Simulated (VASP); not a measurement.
# YSi2Ru2 (I4/mmm) in VASP: single point with PBEsol

Aim: the single point of YSi2Ru2 with PBEsol.

Program: VASP 6.6.1. These are calculated values, not measurements. Logs are shortened: lines on timing, memory, paths and dates and some standing lists are left out, and cuts for length are marked.

### 1 The crystal as given

Symmetry: I4/mmm, No. 139, tetragonal system. Conventional cell: a = 4.127 Å, b = 4.127 Å, c = 9.391 Å, α = 90.00°, β = 90.00°, γ = 90.00°. Around Y (site symmetry 4/mmm) lie 8 Ru at 3.13 Å and 10 Si at 3.17 to 3.47 Å. Around Ru (site symmetry -4m2) lie 4 Si at 2.35 Å. Si (site symmetry 4mm) is surrounded by 4 Ru at 2.35 Å and 1 Si at 2.46 Å.

The cell was built by a generator and needn't be a form met in nature.

### 2 Single point, PBEsol

Contents of INCAR:

```
  PREC = Accurate
  ENCUT = 520
  EDIFF = 1E-6
  ISMEAR = 0
  SIGMA = 0.1358
  LREAL = F
  LASPH = T
  NELM = 80
  ALGO = Normal
  ISIF = 2
  LWAVE = F
  LCHARG = F
  GGA = PS
  NBANDS = 32
```

Contents of KPOINTS:

```
regular mesh
0
Gamma
  7 7 7
```

Contents of POSCAR:

```
YSi2Ru2
1.0
    0.0000000000      4.1271800000      0.0000000000
    4.1271800000      0.0000000000      0.0000000000
    2.0635900000      2.0635900000     -4.6956530000
Y Ru Si
1 2 2
Direct
    0.0000000000      0.0000000000      0.0000000000
    0.7500000000      0.2500000000      0.5000000000
    0.2500000000      0.7500000000      0.5000000000
    0.3691894211      0.3691894211      0.2616211579
    0.6308105789      0.6308105789      0.7383788421
```

Potentials or basis: VASP PAW PBE potentials, release 64 (Y_sv, Ru_pv, Si).

Started as:

```
> cat potpaw_PBE.64/Y_sv/POTCAR potpaw_PBE.64/Ru_pv/POTCAR potpaw_PBE.64/Si/POTCAR > POTCAR
> mpirun -np 1 vasp_std > vasp.out
```

OUTCAR:

```text
PREC = Accurate
   ENCUT = 520
   EDIFF = 1E-6
   ISMEAR = 0
   LREAL = F
   LASPH = T
   NELM = 80
   ISIF = 2
   GGA = PS

 ion  position               nearest neighbor table
   1  0.000  0.000  0.000-   2 3.13   3 3.13   2 3.13   3 3.13   2 3.13   3 3.13   2 3.13   3 3.13
                             5 3.17   4 3.17   4 3.17   5 3.17   4 3.17   5 3.17   5 3.17   4 3.17
   2  0.750  0.250  0.500-   4 2.35   5 2.35   4 2.35   5 2.35   3 2.92   3 2.92   3 2.92   3 2.92
                             1 3.13   1 3.13   1 3.13   1 3.13
   3  0.250  0.750  0.500-   4 2.35   5 2.35   4 2.35   5 2.35   2 2.92   2 2.92   2 2.92   2 2.92
                             1 3.13   1 3.13   1 3.13   1 3.13
   4  0.369  0.369  0.262-   2 2.35   3 2.35   3 2.35   2 2.35   5 2.46   1 3.17   1 3.17   1 3.17
                             1 3.17   1 3.47
   5  0.631  0.631  0.738-   2 2.35   3 2.35   3 2.35   2 2.35   4 2.46   1 3.17   1 3.17   1 3.17
                             1 3.17   1 3.47

  LATTYP: Found a body centered tetragonal cell.
 ALAT       =     4.1271800000
 C/A-ratio  =     2.2754776869

  Lattice vectors:

 A1 = (  -2.0635900000,   2.0635900000,   4.6956530000)
 A2 = (   2.0635900000,  -2.0635900000,   4.6956530000)
 A3 = (   2.0635900000,   2.0635900000,  -4.6956530000)

Analysis of symmetry for initial positions (statically):
=====================================================================
 Subroutine PRICEL returns:
 Original cell was already a primitive cell.

 Routine SETGRP: Setting up the symmetry group for a
 body centered tetragonal supercell.

 Subroutine GETGRP returns: Found 16 space group operations
 (whereof 16 operations were pure point group operations)
 out of a pool of 16 trial point group operations.

The static configuration has the point symmetry D_4h.

Analysis of symmetry for dynamics (positions and initial velocities):
=====================================================================
 Subroutine PRICEL returns:
 Original cell was already a primitive cell.

 Routine SETGRP: Setting up the symmetry group for a
 body centered tetragonal supercell.

 Subroutine GETGRP returns: Found 16 space group operations
 (whereof 16 operations were pure point group operations)
 out of a pool of 16 trial point group operations.

The dynamic configuration has the point symmetry D_4h.

 Subroutine INISYM returns: Found 16 space group operations
 (whereof 16 operations are pure point group operations),
 and found     1 'primitive' translations

----------------------------------------------------------------------------------------

                                     Primitive cell

  volume of cell :      79.9839

  direct lattice vectors                    reciprocal lattice vectors
     0.000000000  4.127180000  0.000000000     0.000000000  0.242296193  0.106481463
     4.127180000  0.000000000  0.000000000     0.242296193  0.000000000  0.106481463
     2.063590000  2.063590000 -4.695653000     0.000000000  0.000000000 -0.212962925

  length of vectors
     4.127180000  4.127180000  5.528649426     0.264661570  0.264661570  0.212962925

  position of ions in fractional coordinates (direct lattice)
     0.000000000  0.000000000  0.000000000
     0.750000000  0.250000000  0.500000000
     0.250000000  0.750000000  0.500000000
     0.369189421  0.369189421  0.261621158
     0.630810579  0.630810579  0.738378842

  ion indices of the primitive-cell ions
   primitive index   ion index
                 1           1
                 2           2
                 3           3
                 4           4
                 5           5

----------------------------------------------------------------------------------------

 KPOINTS: regular mesh

Automatic generation of k-mesh.
 Grid dimensions read from file:
 generate k-points for:    7    7    7

 Generating k-lattice:

  Cartesian coordinates                     Fractional coordinates (reciprocal lattice)
     0.000000000  0.034613742  0.015211638     0.142857143  0.000000000  0.000000000
     0.034613742  0.000000000  0.015211638     0.000000000  0.142857143  0.000000000
     0.000000000  0.000000000 -0.030423275     0.000000000  0.000000000  0.142857143

  Length of vectors
     0.037808796  0.037808796  0.030423275

  Shift w.r.t. Gamma in fractional coordinates (k-lattice)
     0.000000000  0.000000000  0.000000000

 Subroutine IBZKPT returns following result:
 ===========================================

 Found     40 irreducible k-points:

 Following reciprocal coordinates:
            Coordinates               Weight
  0.000000  0.000000  0.000000      1.000000
  0.142857  0.000000 -0.000000      8.000000
  0.285714  0.000000 -0.000000      8.000000
  0.428571  0.000000  0.000000      8.000000
  0.142857  0.142857 -0.000000      8.000000
  0.285714  0.142857 -0.000000     16.000000
[... 16 lines left out ...]
  0.285714  0.285714  0.142857      8.000000
  0.428571  0.285714  0.142857     16.000000
 [... further k-points ...]
   k-points           NKPTS =     40   k-points in BZ     NKDIM =     40   number of bands    NBANDS=     32
   number of dos      NEDOS =    301   number of ions     NIONS =      5
   total plane-waves  NPLWV =  43008
   dimension x,y,z NGX =    32 NGY =   32 NGZ =   42
   dimension x,y,z NGXF=    64 NGYF=   64 NGZF=   84
   ions per type =               1   2   2
   NGX,Y,Z   is equivalent  to a cutoff of  12.89, 12.89, 12.63 a.u.
   NGXF,Y,Z  is equivalent  to a cutoff of  25.78, 25.78, 25.26 a.u.
 SYSTEM =  unknown system
   PREC   = accura    normal or accurate (medium, high low for compatibility)
   ISTART =      0    job   : 0-new  1-cont  2-samecut
   ICHARG =      2    charge: 1-file 2-atom 10-const
   ISPIN  =      1    spin polarized calculation?
   LNONCOLLINEAR =      F non collinear calculations
   LSORBIT =      F    spin-orbit coupling
   LASPH  =      T    aspherical Exc in radial PAW
   ENCUT  =  520.0 eV  38.22 Ry    6.18 a.u.   7.67  7.67 10.28*2*pi/ulx,y,z
   NELM   =     80;   NELMIN=  2; NELMDL= -5     # of ELM steps
   EDIFF  = 0.1E-05   stopping-criterion for ELM
   LREAL  =      F    real-space projection
   EDIFFG = 0.1E-04   stopping-criterion for IOM
   NSW    =      0    number of steps for IOM
   IBRION =     -1    ionic relax: 0-MD 1-quasi-New 2-CG
   NFREE  =      0    steps in history (QN), initial steepest desc. (CG)
   ISIF   =      2    stress and relaxation
   ISYM   =      2    0-nonsym 1-usesym 2-fastsym
   POTIM  = 0.5000    time-step for ionic-motion
   TEBEG  =    0.0;   TEEND  =   0.0 temperature during run
   PSTRESS=    0.0 pullay stress
   NELECT =      47.0000    total number of electrons
   NUPDOWN=      -1.0000    fix difference up-down
   EMIN   =  10.00;   EMAX   =-10.00  energy-range for DOS
   EFERMI =   0.00;   METHOD = LEGACY
   ISMEAR =     0;   SIGMA  =   0.14  broadening in eV -4-tet -1-fermi 0-gaus
   EFERMI_NEDOS =   21; number of points for ismear=-14 and -15
   IALGO  =     38    algorithm
   IMIX   =      4    mixing-type and parameters
     AMIX     =   0.40;   BMIX     =  1.00
     AMIX_MAG =   1.60;   BMIX_MAG =  1.00
  volume/ion in A,a.u.               =      16.00       107.95
  Fermi-wavevector in a.u.,A,eV,Ry     =   1.371218  2.591226 25.582203  1.880239
  Thomas-Fermi vector in A             =   2.496935
   LORBIT       =      0    0 simple, 1 ext, 2 COOP (PROOUT), +10 PAW based schemes
   GGA     = PS    functional components
   LHFCALC =     F    Hartree Fock is set to
   AEXX    =    0.0000 exact exchange contribution
   IVDW    =     0    specifies the selected vdW correction
   LEPSILON=     F    determine dielectric tensor
   LRPA    =     F    only Hartree local field effects (RPA)
 non-spin polarized calculation
 Gauss-broadening in eV      SIGMA  =   0.14
  energy-cutoff  :      520.00
  volume of cell :       79.98
 maximum number of plane-waves:      2164
   NGX = 15   NGY = 15   NGZ = 21

 number of electron      46.9999992 magnetization

 Free energy of the ion-electron system (eV)
  ---------------------------------------------------
  ext. energy  EPLUGINS =         0.00000000
  ---------------------------------------------------
  free energy    TOTEN  =       -43.31604208 eV

  energy without entropy =      -43.29772709  energy(sigma->0) =      -43.30688459

 E-fermi :   8.7277     XC(G=0): -12.0619

 val. band max:        8.7139011757   @ k =   0.4286   0.4286   0.1429
 cond. band min:       8.7543049794   @ k =  -0.2857  -0.4286   0.1429
 fundamental gap:      0.0404038037
 Fermi energy:         8.7276610951

 k-point     1 :       0.0000    0.0000    0.0000
  band No.  band energies     occupation
      1     -33.5041      2.00000
      2     -33.5041      2.00000
      3     -33.3277      2.00000
      4     -33.2694      2.00000
      5     -33.2649      2.00000
      6     -33.2649      2.00000
[... 24 lines left out ...]
     31      14.0023      0.00000
     32      15.1534      0.00000

 k-point     2 :       0.1429    0.0000   -0.0000
  band No.  band energies     occupation
      1     -33.4938      2.00000
      2     -33.4924      2.00000
      3     -33.3436      2.00000
      4     -33.2769      2.00000
      5     -33.2743      2.00000
      6     -33.2536      2.00000
[... 24 lines left out ...]
     31      14.3524      0.00000
     32      14.4598      0.00000
[... 733 lines left out ...]
     31      14.3150      0.00000
     32      14.7530      0.00000

 k-point    24 :       0.4286    0.2857    0.1429
  band No.  band energies     occupation
      1     -33.5315      2.00000
      2     -33.4983      2.00000
      3     -33.3173      2.00000
      4     -33.2912      2.00000
      5     -33.2578      2.00000
      6     -33.2377      2.00000
[... 24 lines left out ...]
     31      14.3502      0.00000
     32      14.9911      0.00000

 [... further k-points ...]

------------------------ aborting loop because EDIFF is reached ----------------------------------------

  FORCE on cell =-STRESS in cart. coord.  units (eV):
  Direction    XX          YY          ZZ          XY          YZ          ZX
  --------------------------------------------------------------------------------------
  -------------------------------------------------------------------------------------
  Total        1.1646442      1.1646442      1.7583464      0.0000000     -0.0000000      0.0000000
  in kB       23.3292630     23.3292630     35.2218532      0.0000000     -0.0000000      0.0000000
  external PRESSURE =      27.2934597 kB  Pullay stress =       0.0000000 kB

 VOLUME and BASIS-vectors are now :
 -----------------------------------------------------------------------------
  energy-cutoff  :      520.00
  volume of cell :       79.98
      direct lattice vectors                 reciprocal lattice vectors
     0.000000000  4.127180000  0.000000000     0.000000000  0.242296193  0.106481463
     4.127180000  0.000000000  0.000000000     0.242296193  0.000000000  0.106481463
     2.063590000  2.063590000 -4.695653000     0.000000000  0.000000000 -0.212962925

 POSITION                                       TOTAL-FORCE (eV/Angst)
 -----------------------------------------------------------------------------------
      0.00000      0.00000      0.00000         0.000000      0.000000      0.000000
      2.06359      4.12718     -2.34783        -0.000000     -0.000000      0.000000
      4.12718      2.06359     -2.34783         0.000000      0.000000      0.000000
      2.06359      2.06359     -1.22848         0.000000      0.000000      0.034276
      4.12718      4.12718     -3.46717        -0.000000     -0.000000     -0.034276
 -----------------------------------------------------------------------------------
    total drift:                               -0.000000     -0.000000     -0.000000

  FREE ENERGIE OF THE ION-ELECTRON SYSTEM (eV)
  ---------------------------------------------------
  free  energy   TOTEN  =       -43.3160420844 eV

  energy  without entropy=      -43.2977270915  energy(sigma->0) =      -43.30688459
```

It took 77 s on 1 thread of Intel Xeon Platinum 8259CL at 2.50GHz (Skylake/Cascade Lake), shared host; peak memory 0.27 GiB.

Results:

| Property | Result |
| --- | --- |
| Free energy | -43.3160 eV |
| Pressure | 2.7 GPa |
| Largest force | 0.034 eV/Å |
| Band gap on the k mesh | none (metal or under the smearing width) |

Forces on the atoms (eV/Å):
```
Y    0.000  0.000  0.000
Ru   0.000  0.000  0.000
Ru   0.000  0.000  0.000
Si   0.000  0.000  0.034
Si   0.000  0.000 -0.034
```

Levels at points of the mesh, in eV from the Fermi level:
| k point | band 19 | band 20 | band 21 | band 22 | band 23 | band 24 | band 25 | band 26 | band 27 | band 28 |
| --- | --- | --- | --- | --- | --- | --- | --- | --- | --- | --- |
| (0.00, 0.00, 0.00) | -1.63 | -0.80 | -0.47 | -0.39 | -0.39 | -0.23 | 0.05 | 1.52 | 3.13 | 3.33 |

Caveat: the PAW data sets were made with another functional, which shifts forces and pressure a little.
